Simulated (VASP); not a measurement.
# Sc2PN (P-4m2) in VASP: single point with PBEsol

Aim: the single point of Sc2PN with PBEsol.

All numbers are computed with VASP 6.6.1; they aren't measurements. Logs are shortened: lines on timing, memory, paths and dates and some standing lists are left out, and cuts for length are marked.

### Step 1. The crystal as given

Symmetry: P-4m2, No. 115, tetragonal system. The conventional cell has a = 4.213 Å, b = 4.213 Å, c = 5.958 Å, α = 90.00°, β = 90.00°, γ = 90.00°. N (site symmetry -4m2) has 4 Sc at 2.58 Å as nearest neighbours. P (site symmetry -4m2) is surrounded by 4 Sc at 2.58 Å. Sc (site symmetry 2mm) has 2 N at 2.58 Å and 2 P at 2.58 Å as nearest neighbours.

The cell was built by a generator and needn't be a form met in nature.

### Step 2. Single point, PBEsol

INCAR reads:

```
ALGO = Normal ; EDIFF = 1E-6
ENCUT = 520 ; GGA = PS
ISIF = 2 ; ISMEAR = 0
LASPH = True ; LCHARG = False
LREAL = False ; LWAVE = False
NBANDS = 24 ; NELM = 60
PREC = Accurate ; SIGMA = 0.1
```

KPOINTS reads:

```
k-points
0
Gamma
  4 4 4
```

POSCAR reads:

```
Sc2PN
1.0
    4.2131200000      0.0000000000      0.0000000000
    0.0000000000      4.2131200000      0.0000000000
    0.0000000000      0.0000000000      5.9582500000
N P Sc
1 1 2
Direct
    0.0000000000      0.0000000000      0.0000000000
    0.5000000000      0.5000000000      0.5000000000
    0.0000000000      0.5000000000      0.2500000000
    0.5000000000      0.0000000000      0.7500000000
```

Potentials or basis: VASP PAW PBE potentials, release 64 (N, P, Sc_sv).

Started as:

```console
> cat potpaw_PBE.64/N/POTCAR potpaw_PBE.64/P/POTCAR potpaw_PBE.64/Sc_sv/POTCAR > POTCAR
> mpirun -np 1 vasp_std > vasp.out
```

OUTCAR:

```text
EDIFF = 1E-6
   ENCUT = 520
   GGA = PS
   ISIF = 2
   ISMEAR = 0
   LASPH = True
   LREAL = False
   NELM = 60
   PREC = Accurate

 ion  position               nearest neighbor table
   1  0.000  0.000  0.000-   3 2.58   4 2.58   3 2.58   4 2.58
   2  0.500  0.500  0.500-   3 2.58   4 2.58   4 2.58   3 2.58
   3  0.000  0.500  0.250-   1 2.58   2 2.58   1 2.58   2 2.58
   4  0.500  0.000  0.750-   1 2.58   2 2.58   2 2.58   1 2.58

  LATTYP: Found a simple tetragonal cell.
 ALAT       =     4.2131200000
 C/A-ratio  =     1.4142132197

  Lattice vectors:

 A1 = (   4.2131200000,   0.0000000000,   0.0000000000)
 A2 = (   0.0000000000,   4.2131200000,   0.0000000000)
 A3 = (   0.0000000000,   0.0000000000,   5.9582500000)

Analysis of symmetry for initial positions (statically):
=====================================================================
 Subroutine PRICEL returns:
 Original cell was already a primitive cell.

 Routine SETGRP: Setting up the symmetry group for a
 simple tetragonal supercell.

 Subroutine GETGRP returns: Found  8 space group operations
 (whereof  8 operations were pure point group operations)
 out of a pool of 16 trial point group operations.

The static configuration has the point symmetry D_2d.

Analysis of symmetry for dynamics (positions and initial velocities):
=====================================================================
 Subroutine PRICEL returns:
 Original cell was already a primitive cell.

 Routine SETGRP: Setting up the symmetry group for a
 simple tetragonal supercell.

 Subroutine GETGRP returns: Found  8 space group operations
 (whereof  8 operations were pure point group operations)
 out of a pool of 16 trial point group operations.

The dynamic configuration has the point symmetry D_2d.

 Subroutine INISYM returns: Found  8 space group operations
 (whereof  8 operations are pure point group operations),
 and found     1 'primitive' translations

----------------------------------------------------------------------------------------

                                     Primitive cell

  volume of cell :     105.7612

  direct lattice vectors                    reciprocal lattice vectors
     4.213120000  0.000000000  0.000000000     0.237353790  0.000000000  0.000000000
     0.000000000  4.213120000  0.000000000     0.000000000  0.237353790  0.000000000
     0.000000000  0.000000000  5.958250000     0.000000000  0.000000000  0.167834515

  length of vectors
     4.213120000  4.213120000  5.958250000     0.237353790  0.237353790  0.167834515

  position of ions in fractional coordinates (direct lattice)
     0.000000000  0.000000000  0.000000000
     0.500000000  0.500000000  0.500000000
     0.000000000  0.500000000  0.250000000
     0.500000000  0.000000000  0.750000000

  ion indices of the primitive-cell ions
   primitive index   ion index
                 1           1
                 2           2
                 3           3
                 4           4

----------------------------------------------------------------------------------------

 KPOINTS: k-points

Automatic generation of k-mesh.
 Grid dimensions read from file:
 generate k-points for:    4    4    4

 Generating k-lattice:

  Cartesian coordinates                     Fractional coordinates (reciprocal lattice)
     0.059338448  0.000000000  0.000000000     0.250000000  0.000000000  0.000000000
     0.000000000  0.059338448  0.000000000     0.000000000  0.250000000  0.000000000
     0.000000000  0.000000000  0.041958629     0.000000000  0.000000000  0.250000000

  Length of vectors
     0.059338448  0.059338448  0.041958629

  Shift w.r.t. Gamma in fractional coordinates (k-lattice)
     0.000000000  0.000000000  0.000000000

 Subroutine IBZKPT returns following result:
 ===========================================

 Found     18 irreducible k-points:

 Following reciprocal coordinates:
            Coordinates               Weight
  0.000000  0.000000  0.000000      1.000000
  0.250000  0.000000  0.000000      4.000000
  0.500000  0.000000  0.000000      2.000000
  0.250000  0.250000  0.000000      4.000000
  0.500000  0.250000  0.000000      4.000000
  0.500000  0.500000  0.000000      1.000000
[... 10 lines left out ...]
  0.500000  0.250000  0.500000      4.000000
  0.500000  0.500000  0.500000      1.000000
   k-points           NKPTS =     18   k-points in BZ     NKDIM =     18   number of bands    NBANDS=     24
   number of dos      NEDOS =    301   number of ions     NIONS =      4
   total plane-waves  NPLWV =  49152
   dimension x,y,z NGX =    32 NGY =   32 NGZ =   48
   dimension x,y,z NGXF=    64 NGYF=   64 NGZF=   96
   ions per type =               1   1   2
   NGX,Y,Z   is equivalent  to a cutoff of  12.63, 12.63, 13.39 a.u.
   NGXF,Y,Z  is equivalent  to a cutoff of  25.25, 25.25, 26.79 a.u.
 SYSTEM =  unknown system
   PREC   = accura    normal or accurate (medium, high low for compatibility)
   ISTART =      0    job   : 0-new  1-cont  2-samecut
   ICHARG =      2    charge: 1-file 2-atom 10-const
   ISPIN  =      1    spin polarized calculation?
   LNONCOLLINEAR =      F non collinear calculations
   LSORBIT =      F    spin-orbit coupling
   LASPH  =      T    aspherical Exc in radial PAW
   ENCUT  =  520.0 eV  38.22 Ry    6.18 a.u.   7.83  7.83 11.08*2*pi/ulx,y,z
   NELM   =     60;   NELMIN=  2; NELMDL= -5     # of ELM steps
   EDIFF  = 0.1E-05   stopping-criterion for ELM
   LREAL  =      F    real-space projection
   EDIFFG = 0.1E-04   stopping-criterion for IOM
   NSW    =      0    number of steps for IOM
   IBRION =     -1    ionic relax: 0-MD 1-quasi-New 2-CG
   NFREE  =      0    steps in history (QN), initial steepest desc. (CG)
   ISIF   =      2    stress and relaxation
   ISYM   =      2    0-nonsym 1-usesym 2-fastsym
   POTIM  = 0.5000    time-step for ionic-motion
   TEBEG  =    0.0;   TEEND  =   0.0 temperature during run
   PSTRESS=    0.0 pullay stress
   NELECT =      32.0000    total number of electrons
   NUPDOWN=      -1.0000    fix difference up-down
   EMIN   =  10.00;   EMAX   =-10.00  energy-range for DOS
   EFERMI =   0.00;   METHOD = LEGACY
   ISMEAR =     0;   SIGMA  =   0.10  broadening in eV -4-tet -1-fermi 0-gaus
   EFERMI_NEDOS =   21; number of points for ismear=-14 and -15
   IALGO  =     38    algorithm
   IMIX   =      4    mixing-type and parameters
     AMIX     =   0.40;   BMIX     =  1.00
     AMIX_MAG =   1.60;   BMIX_MAG =  1.00
  volume/ion in A,a.u.               =      26.44       178.43
  Fermi-wavevector in a.u.,A,eV,Ry     =   1.099046  2.076897 16.434518  1.207903
  Thomas-Fermi vector in A             =   2.235434
   LORBIT       =      0    0 simple, 1 ext, 2 COOP (PROOUT), +10 PAW based schemes
   GGA     = PS    functional components
   LHFCALC =     F    Hartree Fock is set to
   AEXX    =    0.0000 exact exchange contribution
   IVDW    =     0    specifies the selected vdW correction
   LEPSILON=     F    determine dielectric tensor
   LRPA    =     F    only Hartree local field effects (RPA)
 non-spin polarized calculation
 Gauss-broadening in eV      SIGMA  =   0.10
  energy-cutoff  :      520.00
  volume of cell :      105.76
 maximum number of plane-waves:      2872
 NGX is ok and might be reduce to    32
   NGX = 15   NGY = 15   NGZ = 23

 number of electron      32.0000002 magnetization

 Free energy of the ion-electron system (eV)
  ---------------------------------------------------
  ext. energy  EPLUGINS =         0.00000000
  ---------------------------------------------------
  free energy    TOTEN  =       -29.39229540 eV

  energy without entropy =      -29.39229540  energy(sigma->0) =      -29.39229540

 E-fermi :   1.4276     XC(G=0):  -8.5424

 val. band max:        0.8938606957   @ k =   0.5000   0.5000   0.0000
 cond. band min:       2.0699601069   @ k =   0.5000   0.5000   0.0000
 fundamental gap:      1.1760994112
 Fermi energy:         1.4276312934

 k-point     1 :       0.0000    0.0000    0.0000
  band No.  band energies     occupation
      1     -48.2984      2.00000
      2     -48.2959      2.00000
      3     -26.9903      2.00000
      4     -26.9903      2.00000
      5     -26.9786      2.00000
      6     -26.9478      2.00000
[... 16 lines left out ...]
     23       4.0743      0.00000
     24       4.0743      0.00000

 k-point     2 :       0.2500    0.0000    0.0000
  band No.  band energies     occupation
      1     -48.2977      2.00000
      2     -48.2959      2.00000
      3     -27.0000      2.00000
      4     -26.9896      2.00000
      5     -26.9726      2.00000
      6     -26.9512      2.00000
[... 16 lines left out ...]
     23       4.4834      0.00000
     24       4.5111      0.00000

 k-point     3 :       0.5000    0.0000    0.0000
  band No.  band energies     occupation
      1     -48.2966      2.00000
      2     -48.2964      2.00000
      3     -27.0092      2.00000
      4     -26.9889      2.00000
      5     -26.9609      2.00000
      6     -26.9607      2.00000
[... 16 lines left out ...]
     23       4.3475      0.00000
     24       4.5604      0.00000

 k-point     4 :       0.2500    0.2500    0.0000
  band No.  band energies     occupation
      1     -48.2971      2.00000
      2     -48.2959      2.00000
      3     -27.0048      2.00000
      4     -26.9935      2.00000
      5     -26.9683      2.00000
      6     -26.9533      2.00000
[... 16 lines left out ...]
     23       4.6668      0.00000
     24       5.0045      0.00000

 k-point     5 :       0.5000    0.2500    0.0000
  band No.  band energies     occupation
      1     -48.2962      2.00000
      2     -48.2962      2.00000
      3     -27.0127      2.00000
      4     -26.9941      2.00000
      5     -26.9598      2.00000
      6     -26.9598      2.00000
[... 289 lines left out ...]
 k-point    16 :       0.2500    0.2500    0.5000
  band No.  band energies     occupation
      1     -48.2966      2.00000
      2     -48.2964      2.00000
      3     -27.0030      2.00000
      4     -26.9969      2.00000
      5     -26.9613      2.00000
      6     -26.9605      2.00000
[... 16 lines left out ...]
     23       4.3008      0.00000
     24       4.6274      0.00000

 k-point    17 :       0.5000    0.2500    0.5000
  band No.  band energies     occupation
      1     -48.2962      2.00000
      2     -48.2962      2.00000
      3     -27.0111      2.00000
      4     -26.9972      2.00000
      5     -26.9622      2.00000
      6     -26.9584      2.00000
[... 16 lines left out ...]
     23       4.3124      0.00000
     24       4.7822      0.00000

 k-point    18 :       0.5000    0.5000    0.5000
  band No.  band energies     occupation
      1     -48.2959      2.00000
      2     -48.2959      2.00000
      3     -27.0128      2.00000
      4     -27.0025      2.00000
      5     -26.9589      2.00000
      6     -26.9589      2.00000
[... 16 lines left out ...]
     23       4.1350      0.00000
     24       4.2055      0.00000

------------------------ aborting loop because EDIFF is reached ----------------------------------------

  FORCE on cell =-STRESS in cart. coord.  units (eV):
  Direction    XX          YY          ZZ          XY          YZ          ZX
  --------------------------------------------------------------------------------------
  -------------------------------------------------------------------------------------
  Total       -9.4929647     -9.4929647     -9.5392305      0.0000000      0.0000000      0.0000000
  in kB     -143.8090008   -143.8090008   -144.5098823      0.0000000      0.0000000      0.0000000
  external PRESSURE =    -144.0426280 kB  Pullay stress =       0.0000000 kB

 VOLUME and BASIS-vectors are now :
 -----------------------------------------------------------------------------
  energy-cutoff  :      520.00
  volume of cell :      105.76
      direct lattice vectors                 reciprocal lattice vectors
     4.213120000  0.000000000  0.000000000     0.237353790  0.000000000  0.000000000
     0.000000000  4.213120000  0.000000000     0.000000000  0.237353790  0.000000000
     0.000000000  0.000000000  5.958250000     0.000000000  0.000000000  0.167834515

 POSITION                                       TOTAL-FORCE (eV/Angst)
 -----------------------------------------------------------------------------------
      0.00000      0.00000      0.00000         0.000000     -0.000000      0.000000
      2.10656      2.10656      2.97912         0.000000      0.000000      0.000000
      0.00000      2.10656      1.48956         0.000000     -0.000000     -2.606729
      2.10656      0.00000      4.46869        -0.000000     -0.000000      2.606729
 -----------------------------------------------------------------------------------
    total drift:                                0.000000      0.000000     -0.000000

  FREE ENERGIE OF THE ION-ELECTRON SYSTEM (eV)
  ---------------------------------------------------
  free  energy   TOTEN  =       -29.3922953979 eV

  energy  without entropy=      -29.3922953979  energy(sigma->0) =      -29.39229540
```

Wall time 57 s (1 thread of Intel Xeon Platinum 8375C at 2.90GHz (Ice Lake), shared host); peak memory 0.23 GiB.

What came out:

```
Free energy            : -29.3923 eV
Pressure               : -14.4 GPa
Largest force          : 2.607 eV/Å
Band gap on the k mesh : 1.18 eV, direct
```

Forces in eV/Å, atoms in the order of the input:
```
N    0.000  0.000  0.000
P    0.000  0.000  0.000
Sc   0.000  0.000 -2.607
Sc   0.000  0.000  2.607
```

Caveat: the PAW data sets were made with another functional, which shifts forces and pressure a little. A k mesh can miss the band edges.
